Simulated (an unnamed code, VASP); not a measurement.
# Cross-check of Nb (Nb(111)) between VASP and the unnamed code, part 2 of 3

Aim: how closely do two programs agree when they are given the same cell, functional and k mesh?

VASP 6.6.1 and the unnamed code.

So far: The structure; VASP: single point, PBE.

**3. The unnamed code: single point, PBE**

Level of this step: the unnamed code beside VASP: Kohn-Sham DFT, plane waves, PBE (unnamed code).

The unnamed code runs on its default PAW (the set named soft_2) files.

The same cell, functional, mesh and smearing now go to the unnamed code, which takes its cutoff from its data sets.

Contents of input.yaml:

```yaml
crystal:
  lattice:
    - [4.6669047558, 0.0, 0.0]
    - [2.3334523779, 4.0416580756, 0.0]
    - [0.0, 0.0, 27.5262794416]
  atoms:
    - { symbol: Nb, position: [0.6666666667, 0.6666666667, 0.3269602788] }
    - { symbol: Nb, position: [0.0, 0.0, 0.361568223] }
    - { symbol: Nb, position: [0.3333333333, 0.3333333333, 0.3961761673] }
    - { symbol: Nb, position: [0.6666666667, 0.6666666667, 0.4307841115] }
    - { symbol: Nb, position: [0.0, 0.0, 0.4653920558] }
    - { symbol: Nb, position: [0.3333333333, 0.3333333333, 0.5] }
    - { symbol: Nb, position: [0.6666666667, 0.6666666667, 0.5346079442] }
    - { symbol: Nb, position: [0.0, 0.0, 0.5692158885] }
    - { symbol: Nb, position: [0.3333333333, 0.3333333333, 0.6038238327] }
    - { symbol: Nb, position: [0.6666666667, 0.6666666667, 0.638431777] }
    - { symbol: Nb, position: [0.0, 0.0, 0.6730397212] }
hamiltonian:
  xc: pbe
  pseudopotentials: { kind: paw }
kpoints:
  mp_grid: { grid: [6, 6, 1] }
scf:
  occupations: { method: methfessel_paxton, width: 0.02 }
  n_extra_bands: 6
efield:
  axis: 3
  dipole_correction: true
  ramp_width: 0.04
output:
  forces: true
  eigenvalues: true
```

Run with:

```sh
$ dft run input.yaml --threads 4 --pin off --max-ram 9216MiB --backend cpu --events-out ev --progress --plain --runs-dir out
```

Numbers of over 12 decimals in the logs are rounded to 6 here.

The log of the run:

```text
scf.n_extra_bands = 6 over 72 filled bands (N_el = 143.0): the run solves 78 bands
Engine: dft, aarch64-unknown-linux-gnu
Pseudopotentials: kind: paw
Pseudopotential: Nb, paw, valence charge 13, recommended cutoff 420 eV (normal), Nb.paw
Functional definition: PBE
  parameter kappa = 0.804
  parameter beta = 0.066725
  exchange = pbe_x(kappa = kappa, mu = beta*pi^2/3)
  correlation = pbe_c(beta = beta)
Crystal: 11 atoms, lattice volume = 519.202 Å³
Basis set: ecut = 420 eV, 10177 PW (Γ), exchange–correlation on 64×64×384 points (8 copies of the dense FFT grid, shifted against one another)
Bands: 78, of which v1, the nominal top of the filled ones, is band 72 counted from 1 (71 counted from 0)
Symmetry: 6 space group operations
k-points: 7 of 36 (time reversal used)
Non-local potential: Nb, projectors of the file, l = 0: 3, l = 1: 2, l = 2: 2, l = 3: 1
PAW form: soft (Blöchl's): semilocal exchange-correlation on the pseudo side does not see the compensation charge
PAW one-centre angular grid: Nb, 590 points (default); XC on 64 Gauss nodes
Initial density: superposition of atomic densities (neutral atoms: chi_scale 0, normalization atom), corrected by the library's trained network
Initial wavefunctions: pseudopotential atomic-orbital guess
Functional: x = pbe(κ = 0.804, μ = 0.219515), c = pbe(β = 0.066725)
SCF iter   1: F=—  HF=-50069.005584 eV  |F-HF|=—  |Δ(HF+E_count)|=         —  Δρ=9.89e-3  dr2=8.55e0  ethr=1.77e-3  p=0.000 e·Å  D=1.43e-13 V/Å  ΔV_dip=-0.00 eV  dr2_dipole=4.96e-9  V_vac-E_F(+/−)=3.81/3.81 eV  ⟨swp⟩=10.1  Hψ=2677  notcnv=0
efield: sawtooth ramp at fractional position 0.9800 (placed from the atoms, in the widest stretch of the axis that holds none; the zero of the levels goes with the place), width 0.0400; the density the first Hamiltonian is built on has a dipole p = 0.000 e·Å; the dipole correction subtracts the counter field D = 1.43e-13 V/Å, which shifts the + side's vacuum level by -0.00 eV against the − side's; the planar-averaged density in the ramp window peaks in size at 1.2e-5 e/Å³
preconditioner: auto → LDOS  [insulator: Δε(μ)=0.016 eV  Ē_g=2.288 eV  σ=0.020 eV  W_gap=0.55  n_scr=96 (ndim 8)  ℏωp=12.1 eV  f_vac=0.536  D(μ)=20.35/eV (n_scr^D=136)  ε∞_Penn≈28.9  β→1.0]
SCF iter   2: F=—  HF=-50068.901615 eV  |F-HF|=—  |Δ(HF+E_count)|=   1.04e-1  S|Δr|=    0.00e0  Δρ=7.79e-3  dr2=3.06e0  ethr=1.77e-3  p=0.000 e·Å  D=1.54e-5 V/Å  ΔV_dip=-0.00 eV  dr2_dipole=6.06e-6  V_vac-E_F(+/−)=3.32/3.32 eV  ⟨swp⟩=2.3  Hψ=712  notcnv=0  defer=6
SCF iter   3: F=—  HF=-50068.829588 eV  |F-HF|=—  |Δ(HF+E_count)|=   7.20e-2  S|Δr|=    0.00e0  Δρ=2.44e-3  dr2=1.72e-1  ethr=1.77e-3  p=0.000 e·Å  D=1.59e-5 V/Å  ΔV_dip=-0.00 eV  dr2_dipole=2.16e-7  V_vac-E_F(+/−)=3.42/3.42 eV  ⟨swp⟩=1.3  Hψ=544  notcnv=0  defer=6
SCF iter   4: F=—  HF=-50068.834297 eV  |F-HF|=—  |Δ(HF+E_count)|=   4.71e-3  S|Δr|=    0.00e0  Δρ=1.11e-3  dr2=1.64e-2  ethr=1.20e-4  p=-0.000 e·Å  D=-9.58e-6 V/Å  ΔV_dip=0.00 eV  dr2_dipole=6.45e-6  V_vac-E_F(+/−)=3.36/3.36 eV  ⟨swp⟩=2.1  Hψ=748  notcnv=0  defer=8
SCF iter   5: F=—  HF=-50068.833086 eV  |F-HF|=—  |Δ(HF+E_count)|=   1.21e-3  S|Δr|=    0.00e0  Δρ=3.41e-4  dr2=3.58e-3  ethr=1.15e-5  p=0.000 e·Å  D=3.60e-5 V/Å  ΔV_dip=-0.00 eV  dr2_dipole=1.30e-5  V_vac-E_F(+/−)=3.38/3.38 eV  ⟨swp⟩=2.4  Hψ=765  notcnv=0  defer=8
SCF iter   6: F=—  HF=-50068.833152 eV  |F-HF|=—  |Δ(HF+E_count)|=   6.66e-5  S|Δr|=    0.00e0  Δρ=8.46e-5  dr2=1.20e-4  ethr=2.50e-6  p=-0.000 e·Å  D=-8.60e-5 V/Å  ΔV_dip=0.00 eV  dr2_dipole=4.73e-5  V_vac-E_F(+/−)=3.37/3.37 eV  ⟨swp⟩=2.0  Hψ=644  notcnv=0  defer=8
SCF iter   7: F=—  HF=-50068.833167 eV  |F-HF|=—  |Δ(HF+E_count)|=   1.47e-5  S|Δr|=    0.00e0  Δρ=4.20e-5  dr2=1.51e-4  ethr=8.42e-8  p=0.000 e·Å  D=1.22e-4 V/Å  ΔV_dip=-0.00 eV  dr2_dipole=9.12e-5  V_vac-E_F(+/−)=3.37/3.37 eV  ⟨swp⟩=2.3  Hψ=734  notcnv=0  defer=8
SCF iter   8: F=—  HF=-50068.833168 eV  |F-HF|=—  |Δ(HF+E_count)|=   1.35e-6  S|Δr|=    0.00e0  Δρ=1.70e-5  dr2=1.24e-5  ethr=8.42e-8  p=-0.000 e·Å  D=-3.59e-5 V/Å  ΔV_dip=0.00 eV  dr2_dipole=4.92e-6  V_vac-E_F(+/−)=3.37/3.37 eV  ⟨swp⟩=1.4  Hψ=553  notcnv=0  defer=8
SCF iter   9: F=—  HF=-50068.833904 eV  |F-HF|=—  |Δ(HF+E_count)|=   7.36e-4  S|Δr|=    0.00e0  Δρ=9.28e-6  dr2=1.98e-6  ethr=8.65e-9  p=-0.000 e·Å  D=-1.28e-5 V/Å  ΔV_dip=0.00 eV  dr2_dipole=2.80e-7  V_vac-E_F(+/−)=3.37/3.37 eV  ⟨swp⟩=2.0  Hψ=667  notcnv=0  defer=8
SCF iter  10: F=—  HF=-50068.833904 eV  |F-HF|=—  |Δ(HF+E_count)|=   2.49e-7  S|Δr|=    0.00e0  Δρ=4.31e-6  dr2=1.54e-7  ethr=1.39e-9  p=-0.000 e·Å  D=-6.04e-7 V/Å  ΔV_dip=0.00 eV  dr2_dipole=1.30e-10  V_vac-E_F(+/−)=3.37/3.37 eV  ⟨swp⟩=2.0  Hψ=649  notcnv=0  defer=8
SCF iter  11: F=-50068.833904 eV  HF=-50068.833904 eV  |F-HF|=3.86e-8  |Δ(HF+E_count)|=   1.86e-7  S|Δr|=    0.00e0  Δρ=2.04e-6  dr2=4.20e-8  ethr=6.99e-11  p=-0.000 e·Å  D=-7.99e-7 V/Å  ΔV_dip=0.00 eV  dr2_dipole=2.58e-12  V_vac-E_F(+/−)=3.37/3.37 eV  ⟨swp⟩=13.1  Hψ=2115  notcnv=0
SCF 1 converged in 11 iterations: F = -50068.833904 eV  dr2 = 4.20e-8
  greatest PAW one-centre occupation: 0.998 electrons in one spin orbital (limit 2), on the Nb atom at site 5 (counted from 0), in its partial waves of l = 0
SCF converged after 11 iterations
Stability not checked: this state was not tested for a lower state beside it, because cold or Methfessel-Paxton smearing, or corrected tetrahedra, fill the levels in a way that the test cannot read (fill_not_monotonic; see scf.lower_state_search)
Free energy (F): -50068.833904 eV
Harris-Foulkes:  -50068.833904 eV  (|F-HF|=3.86e-8)
Internal energy: -50068.833528 eV  (E = F + TS)
E sigma→0 (E₀):  -50068.833810 eV
Entropy (-TS):   -0.000376 eV (-0.034 meV/atom)
Fermi energy:    4.794403 eV
Dipole field:    D = 0.000001 V/Å  (p = 0.000002 e·Å, saw-weighted, corrected)
Work function:   Φ+ = 3.3691 eV   Φ− = 3.3691 eV
Levels:          The Fermi level and band energies are counted from a zero that moves with the ramp; work functions are not
--- Per-component energies (eV) ---
  E_band       = -2608.350798
  E_kinetic    = 4327.296899
  E_local      = -179827.096541  (includes V_loc(G=0)·N_el)
  E_nonlocal   = 1325.291704
  E_hartree    = 87540.558017
  E_xc         = -1921.423138
  E_vxc        = -2329.568686  (∫ρ·V_xc dr)
  E_paw        = -33808.542385  (= ΣΔE_a)
  E_vpaw       = -1185.419420  (= ΣTr[D̂ρ^β])
  E_aug_tail   = 0.000074  (compensation charges beyond the density's cutoff)
  E_efield     = 0.000000  (sawtooth field / dipole correction)
  E_vefield    = 0.000000  (∫n·V_field dr)
  E_ewald      = 72295.081842
  E_smearing   = -0.000376  (= −TS)
  E_closure    = -0.000000  (closes the sum)
  Σ components = -50068.833904   (vs F -50068.833904, Δ=0.00e0)
--- Forces (eV/Å), atoms counted from 1 ---
  atom   1  Nb     0.00000000    -0.00000000     1.62881673
  atom   2  Nb     0.00000000     0.00000000     0.17998855
  atom   3  Nb    -0.00000000     0.00000000    -1.01304561
  atom   4  Nb    -0.00000000    -0.00000000    -0.52903558
  atom   5  Nb    -0.00000000    -0.00000000    -0.38511418
  atom   6  Nb     0.00000000     0.00000000     0.00000108
  atom   7  Nb     0.00000000     0.00000000     0.38514504
  atom   8  Nb     0.00000000     0.00000000     0.52903645
  atom   9  Nb     0.00000000     0.00000000     1.01303328
  atom  10  Nb     0.00000000     0.00000000    -0.18000552
  atom  11  Nb    -0.00000000     0.00000000    -1.62883638
  max |Σ_I F_I| component: 1.61e-5 eV/Å
--- Band table (eV; the first three rows and the last of 7) ---
  k-point 0: bands = [... 68 lower, 4.2169, 4.3857, 4.3857, 4.5091, 4.5091, 4.9362, 4.9362, 4.9582, ... 2 higher]
  k-point 1: bands = [... 68 lower, 4.5380, 4.5666, 4.6032, 4.7524, 4.8690, 4.9354, 5.0184, 5.1390, ... 2 higher]
  k-point 2: bands = [... 68 lower, 4.4878, 4.5450, 4.7900, 5.0474, 5.0496, 5.3123, 5.3926, 5.4738, ... 2 higher]
  k-point 6: bands = [... 68 lower, 4.4972, 4.5321, 4.5321, 4.8562, 4.8589, 4.8589, 4.8639, 5.2953, ... 2 higher]
```

The job ended after 6.5 s (4 threads of Arm Neoverse V2, shared host; peak memory 1.1 GiB; 25 s of CPU time).

**4. Differences**

Known differences besides the PAW data sets themselves: the data sets hold 143 valence electrons in the unnamed code (default PAW (the set named soft_2) files) and 121 in VASP; the cutoff is 420 eV in the unnamed code and 350 eV in VASP (PREC = Normal); VASP leaves aspherical gradient terms in its spheres out (LASPH is not set), the unnamed code keeps them. Total energies have different zeros and are not compared.

Both answers:

| quantity | unnamed code | VASP | difference |
| --- | --- | --- | --- |
| work function, lower of the two faces (eV) | 3.37 | 3.37 | 0.00 |
| work function, higher of the two faces (eV) | 3.37 | 3.37 | 0.00 |

Forces on 10 of the 11 atoms, picked by the larger force of the two programs (eV/Å; atoms numbered as in POSCAR):

| atom | unnamed code x, y, z | VASP x, y, z |
| --- | --- | --- |
| Nb1 | 0.000, 0.000, 1.629 | 0.000, 0.000, 1.527 |
| Nb2 | 0.000, 0.000, 0.180 | 0.000, 0.000, 0.097 |
| Nb3 | 0.000, 0.000, -1.013 | 0.000, 0.000, -1.057 |
| Nb4 | 0.000, 0.000, -0.529 | 0.000, 0.000, -0.540 |
| Nb5 | 0.000, 0.000, -0.385 | 0.000, 0.000, -0.388 |
| Nb7 | 0.000, 0.000, 0.385 | 0.000, 0.000, 0.388 |
| Nb8 | 0.000, 0.000, 0.529 | 0.000, 0.000, 0.540 |
| Nb9 | 0.000, 0.000, 1.013 | 0.000, 0.000, 1.057 |
| Nb10 | 0.000, 0.000, -0.180 | 0.000, 0.000, -0.097 |
| Nb11 | 0.000, 0.000, -1.629 | 0.000, 0.000, -1.527 |

The forces differ by 34 meV/Å r.m.s., which is 7.0 % of the r.m.s. force of 0.49 eV/Å (both taken over all components).

**5. What moves the difference**

The difference is large enough to ask for its cause, so further runs change the set-up of one program at a time, as the table lists.

| run | r.m.s. force difference (% of the r.m.s. force) |
| --- | --- |
| as above | 7.0 |
| unnamed code's larger PAW set (cutoff 770 eV) | 7.0 |
| norm-conserving potentials (cutoff 1116 eV) | 6.9 |

Wall times of the further runs, in the table's order: the unnamed code 36 s and the unnamed code 36 s, on 4 threads of Arm Neoverse V2, shared host.

**6. VASP: single point, RPBE**

With cell and atoms fixed, the geometry can't cause a difference; cores, projectors, grids and the points listed under the comparison can.

Contents of INCAR:

```
SYSTEM = Nb
PREC = Normal
ENCUT = 350
EDIFF = 1E-06
NELM = 120
ISMEAR = 1
SIGMA = 0.1
LREAL = .FALSE.
ALGO = Normal
GGA = RP
NBANDS = 75
LORBIT = 11
LWAVE = .FALSE.
LCHARG = .FALSE.
KPAR = 4
IDIPOL = 3
LDIPOL = .TRUE.
DIPOL = 0.5 0.5 0.5
LVHAR = .TRUE.
LVACPOTAV = .TRUE.
```

Contents of POSCAR:

```
Nb
1.0
    4.6669047558      0.0000000000      0.0000000000
    2.3334523779      4.0416580756      0.0000000000
    0.0000000000      0.0000000000     27.5262794416
Nb
11
Direct
    0.6666666667      0.6666666667      0.3269602788
    0.0000000000      0.0000000000      0.3615682230
    0.3333333333      0.3333333333      0.3961761673
    0.6666666667      0.6666666667      0.4307841115
    0.0000000000      0.0000000000      0.4653920558
    0.3333333333      0.3333333333      0.5000000000
    0.6666666667      0.6666666667      0.5346079442
    0.0000000000      0.0000000000      0.5692158885
    0.3333333333      0.3333333333      0.6038238327
    0.6666666667      0.6666666667      0.6384317770
    0.0000000000      0.0000000000      0.6730397212
```

Contents of KPOINTS:

```
Automatic mesh
0
Gamma
6 6 1
0 0 0
```

The projector-augmented-wave data sets are Nb_pv (PBE family, release 64).

Run with:

```sh
$ mpirun -np 4 vasp_std
```

The log of the run:

```text
[banner, memory and clock lines left out]
running    4 mpi-ranks, on    1 nodes
[...]
|                                                                             |
|               ----> ADVICE to this user running VASP <----                  |
|                                                                             |
|     You enforced a specific xc type in the INCAR file but a different       |
|     [... a line on the potential file left out ...]
|     I HOPE YOU KNOW WHAT YOU ARE DOING!                                     |
|                                                                             |

 LDA part: xc-table for (Slater+PW92), standard interpolation
 POSCAR, INCAR and KPOINTS ok, starting setup
[...]
entering main loop
       N       E                     dE             d eps       ncg     rms          rms(c)
DAV:   1     0.119145989952E+04    0.11915E+04   -0.53402E+04  1378   0.111E+03
DAV:   2    -0.939632977556E+01   -0.12009E+04   -0.11591E+04  1129   0.616E+02
DAV:   3    -0.104610081241E+03   -0.95214E+02   -0.90101E+02  1652   0.139E+02
DAV:   4    -0.111962294110E+03   -0.73522E+01   -0.71085E+01  1556   0.407E+01
[...]
DAV:  36    -0.995516196880E+02    0.33365E-05   -0.60410E-07   804   0.532E-03    0.948E-01
DAV:  37    -0.995515974819E+02    0.22206E-04   -0.12867E-06   900   0.806E-03    0.934E-01
DAV:  38    -0.995515978059E+02   -0.32405E-06   -0.11176E-06   828   0.523E-03
 [... a notice as in an earlier step ...]

   1 F= -.99551598E+02 E0= -.99552697E+02  d E =0.329820E-02
```

OUTCAR, selected parts (step 6):

```text
  Total       -2.5859467     -2.5859467     -3.3257421      0.0000000     -0.0000000     -0.0000000
  in kB       -7.9798391     -7.9798391    -10.2627355      0.0000000     -0.0000000     -0.0000000
  external PRESSURE =      -8.7408046 kB  Pullay stress =       0.0000000 kB

 POSITION                                       TOTAL-FORCE (eV/Angst)
 -----------------------------------------------------------------------------------
      4.66690      2.69444      9.00000        -0.000000     -0.000000      1.325919
      0.00000      0.00000      9.95263         0.000000      0.000000      0.039879
      2.33345      1.34722     10.90526        -0.000000     -0.000000     -1.127176
      4.66690      2.69444     11.85788        -0.000000     -0.000000     -0.504804
      0.00000      0.00000     12.81051        -0.000000     -0.000000     -0.406492
      2.33345      1.34722     13.76314        -0.000000     -0.000000     -0.000000
      4.66690      2.69444     14.71577         0.000000     -0.000000      0.406492
      0.00000      0.00000     15.66840         0.000000     -0.000000      0.504804
      2.33345      1.34722     16.62102        -0.000000      0.000000      1.127176
      4.66690      2.69444     17.57365        -0.000000     -0.000000     -0.039879
      0.00000      0.00000     18.52628        -0.000000      0.000000     -1.325919
 -----------------------------------------------------------------------------------
    total drift:                               -0.000000     -0.000000     -0.000000

  FREE ENERGIE OF THE ION-ELECTRON SYSTEM (eV)
  ---------------------------------------------------
  free  energy   TOTEN  =       -99.5515978059 eV

  energy  without entropy=      -99.5548960047  energy(sigma->0) =      -99.55269721

[... 2 parts as in an earlier step ...]

[... 1 further part left out ...]
[key lines of the parts left out:]
E-fermi :   0.0282
```

**7. The unnamed code: single point, RPBE**

The same cell, functional, mesh and smearing now go to the unnamed code, which takes its cutoff from its data sets.

Edit input.yaml of step 3 so:

```diff
@@ -18,3 +18,3 @@
 hamiltonian:
-  xc: pbe
+  xc: rpbe
   pseudopotentials: { kind: paw }
@@ -23,3 +23,3 @@
 scf:
-  occupations: { method: methfessel_paxton, width: 0.02 }
+  occupations: { method: methfessel_paxton, width: 0.1 }
   n_extra_bands: 6
```

Run with:

```sh
$ dft run input.yaml --threads 4 --pin off --max-ram 9216MiB --backend cpu --events-out ev --progress --plain --runs-dir out
```

The log of the run:

```text
[...]
Crystal: 11 atoms, lattice volume = 519.202 Å³
Basis set: ecut = 420 eV, 10177 PW (Γ), exchange–correlation on 64×64×384 points (8 copies of the dense FFT grid, shifted against one another)
Bands: 78, of which v1, the nominal top of the filled ones, is band 72 counted from 1 (71 counted from 0)
Symmetry: 6 space group operations
[...]
k-point 0: bands = [... 68 lower, 4.3349, 4.5056, 4.5056, 4.6284, 4.6284, 5.0587, 5.0587, 5.0892, ... 2 higher]
  k-point 1: bands = [... 68 lower, 4.6585, 4.6871, 4.7211, 4.8706, 4.9867, 5.0571, 5.1433, 5.2622, ... 2 higher]
  k-point 2: bands = [... 68 lower, 4.6087, 4.6649, 4.9101, 5.1695, 5.1696, 5.4321, 5.5124, 5.5981, ... 2 higher]
  k-point 6: bands = [... 68 lower, 4.6180, 4.6525, 4.6525, 4.9720, 4.9783, 4.9783, 4.9817, 5.4197, ... 2 higher]
[key lines of the parts left out:]
SCF converged after 9 iterations
Free energy (F): -50145.126669 eV
Fermi energy:    4.912568 eV
Dipole field:    D = 0.000003 V/Å  (p = 0.000009 e·Å, saw-weighted, corrected)
Work function:   Φ+ = 3.2201 eV   Φ− = 3.2202 eV
```

Wall time 6.3 s (4 threads); peak memory 1.1 GiB.

**8. Differences**

What differs besides the data sets and the points named for the pairs above, as far as they apply: the unnamed code makes its cores anew for this functional, VASP keeps those of its PBE data sets. Total energies have different zeros and are not compared.

Both answers:

| quantity | unnamed code | VASP | difference |
| --- | --- | --- | --- |
| work function, lower of the two faces (eV) | 3.22 | 3.21 | +0.01 |
| work function, higher of the two faces (eV) | 3.22 | 3.21 | +0.01 |

Forces on 10 of the 11 atoms, picked by the larger force of the two programs (eV/Å; atoms numbered as in POSCAR):

| atom | unnamed code x, y, z | VASP x, y, z |
| --- | --- | --- |
| Nb1 | 0.000, 0.000, 1.426 | 0.000, 0.000, 1.326 |
| Nb2 | 0.000, 0.000, 0.089 | 0.000, 0.000, 0.040 |
| Nb3 | 0.000, 0.000, -1.106 | 0.000, 0.000, -1.127 |
| Nb4 | 0.000, 0.000, -0.510 | 0.000, 0.000, -0.505 |
| Nb5 | 0.000, 0.000, -0.404 | 0.000, 0.000, -0.406 |
| Nb7 | 0.000, 0.000, 0.404 | 0.000, 0.000, 0.406 |
| Nb8 | 0.000, 0.000, 0.510 | 0.000, 0.000, 0.505 |
| Nb9 | 0.000, 0.000, 1.106 | 0.000, 0.000, 1.127 |
| Nb10 | 0.000, 0.000, -0.089 | 0.000, 0.000, -0.040 |
| Nb11 | 0.000, 0.000, -1.426 | 0.000, 0.000, -1.326 |

The forces differ by 28 meV/Å r.m.s., which is 6.1 % of the r.m.s. force of 0.46 eV/Å (both taken over all components).

**9. What moves the difference**

The difference is large enough to ask for its cause, so further runs change the set-up of one program at a time, as the table lists.

| run | r.m.s. force difference (% of the r.m.s. force) |
| --- | --- |
| as above | 6.1 |
| cores kept as stored, as VASP does | 6.2 |
| unnamed code's larger PAW set (cutoff 770 eV) | 6.1 |
| norm-conserving potentials (cutoff 1116 eV) | 6.2 |

Wall times of the further runs, in the table's order: the unnamed code 6 s, the unnamed code 34 s and the unnamed code 47 s, on 4 threads of Arm Neoverse V2, shared host.

**10. The unnamed code: single point, r2SCAN**

With cell and atoms fixed, the geometry can't cause a difference; cores, projectors, grids and the points listed under the comparison can.

Edit input.yaml of step 7 so:

```diff
@@ -18,3 +18,3 @@
 hamiltonian:
-  xc: rpbe
+  xc: r2scan
   pseudopotentials: { kind: paw }
```

The log of the run:

```text
[...]
Crystal: 11 atoms, lattice volume = 519.202 Å³
Basis set: ecut = 500 eV, 13235 PW (Γ), exchange–correlation on 144×144×864 points (64 copies of the dense FFT grid, shifted against one another)
Bands: 78, of which v1, the nominal top of the filled ones, is band 72 counted from 1 (71 counted from 0)
Symmetry: 6 space group operations
[...]
k-point 0: bands = [... 68 lower, 4.1989, 4.3758, 4.3758, 4.5173, 4.5173, 5.0064, 5.0064, 5.0142, ... 2 higher]
  k-point 1: bands = [... 68 lower, 4.5517, 4.5733, 4.5789, 4.7587, 4.8650, 4.9942, 5.0690, 5.1823, ... 2 higher]
  k-point 2: bands = [... 68 lower, 4.5048, 4.5568, 4.8165, 5.0789, 5.0932, 5.3310, 5.4417, 5.5419, ... 2 higher]
  k-point 6: bands = [... 68 lower, 4.4951, 4.5218, 4.5218, 4.8526, 4.8612, 4.8612, 4.8715, 5.3279, ... 2 higher]
[key lines of the parts left out:]
SCF converged after 10 iterations
Free energy (F): -50193.187208 eV
Fermi energy:    4.798295 eV
Dipole field:    D = 0.000000 V/Å  (p = 0.000000 e·Å, saw-weighted, corrected)
Work function:   Φ+ = 3.3267 eV   Φ− = 3.3267 eV
```

Elapsed: 14 s, on 4 threads; peak memory 2 GiB; 57 s of CPU time.

[end of part 2 of 3]

[Lines on the potential files, build, host, timing and source positions are cut from VASP's logs without a mark.]

[Logs are printed without paths, hosts, clocks, repeated set-up lines and the standing remarks that a program may print on its own settings, such as how far it seeks lower states.]

[Hosts, paths, dates, database ids (printed as entryN), source tags and the programs' standing remarks are cut or masked in the printed files.]
